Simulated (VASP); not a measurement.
Output of a VASP run:

File OSZICAR:
```
       N       E                     dE             d eps       ncg     rms          rms(c)
DAV:   1     0.590531453491E+02    0.59053E+02   -0.82005E+03  4128   0.133E+03
DAV:   2    -0.298895892935E+02   -0.88943E+02   -0.81492E+02  6008   0.245E+02
DAV:   3    -0.344016101063E+02   -0.45120E+01   -0.44916E+01  5428   0.605E+01
DAV:   4    -0.344421013384E+02   -0.40491E-01   -0.40479E-01  4792   0.650E+00
DAV:   5    -0.344426880242E+02   -0.58669E-03   -0.58665E-03  5276   0.785E-01    0.121E+01
DAV:   6    -0.297480240379E+02    0.46947E+01   -0.17006E+01  5116   0.330E+01    0.416E+00
DAV:   7    -0.297688021405E+02   -0.20778E-01   -0.65452E-01  4672   0.677E+00    0.285E+00
DAV:   8    -0.297613635686E+02    0.74386E-02   -0.78808E-02  5004   0.316E+00    0.494E-01
DAV:   9    -0.297565587073E+02    0.48049E-02   -0.19444E-02  5352   0.105E+00    0.245E-01
DAV:  10    -0.297571261466E+02   -0.56744E-03   -0.26451E-03  5040   0.412E-01    0.137E-01
DAV:  11    -0.297570284728E+02    0.97674E-04   -0.31616E-04  4944   0.146E-01    0.319E-02
DAV:  12    -0.297570313126E+02   -0.28398E-05   -0.87316E-06  4760   0.322E-02    0.742E-03
DAV:  13    -0.297570308479E+02    0.46469E-06   -0.90259E-06  4912   0.248E-02    0.454E-03
DAV:  14    -0.297570308297E+02    0.18189E-07   -0.42663E-07  4880   0.606E-03
   1 F= -.29757031E+02 E0= -.29757031E+02  d E =-.735838E-13
```

**OUTCAR**
```
------------------------ aborting loop because EDIFF is reached ----------------------------------------
  FORCE on cell =-STRESS in cart. coord.  units (eV):
  Direction    XX          YY          ZZ          XY          YZ          ZX
  --------------------------------------------------------------------------------------
  Total       -0.0356489     -0.0418668      0.0188433      0.0000000     -1.3252065      0.0000000
  in kB       -1.3433319     -1.5776391      0.7100576      0.0000000    -49.9368418      0.0000000
  external PRESSURE =      -0.7369712 kB  Pullay stress =       0.0000000 kB
  volume of cell :       42.52
      direct lattice vectors                 reciprocal lattice vectors
     1.564752056 -2.710230057 -0.054204601     0.319539443 -0.184560008  0.003691200
     1.564752056  2.710230057  0.054204601     0.319539443  0.184560008 -0.003691200
     0.000000000  0.100298660  5.014933021     0.000000000 -0.003989685  0.199484252
  FREE ENERGIE OF THE ION-ELECTRON SYSTEM (eV)
  ---------------------------------------------------
  free  energy   TOTEN  =       -29.7570308297 eV

  energy  without entropy=      -29.7570308297  energy(sigma->0) =      -29.75703083
```
(Selected blocks of OUTCAR.)

### POSCAR
```
AlN
1
    1.5647520561    -2.7102300566    -0.0542046011
    1.5647520561     2.7102300566     0.0542046011
    0.0000000000     0.1002986604     5.0149330207
Al N
2 2
Direct
  0.6666670000   0.3333330000   0.5001241754
  0.3333330000   0.6666670000   0.0001241754
  0.6666670000   0.3333330000   0.8818758246
  0.3333330000   0.6666670000   0.3818758246
```

### Question
Write an INCAR and KPOINTS that could have produced this output.

### Answer
This is not unique; one that fits is the input of the run itself, PBE GGA, plane waves, VASP's PBE PAW potentials (set 64).

**INCAR**
```
SYSTEM = AlN
PREC = Accurate; ENCUT = 600; LREAL = F
LASPH = T
EDIFF = 1E-7; NELM = 100; ALGO = Normal
ISMEAR = 0; SIGMA = 0.05
GGA = PE
ISIF = 2
LWAVE = F; LCHARG = F
```

File KPOINTS:
```
Regular mesh
0
gamma
10 10 6
```

POTCAR, in this order: Al N (PBE.64 set). Program: vasp_std.

The compound is AlN in the wurtzite structure. This cell was strained or had an atom moved on purpose.
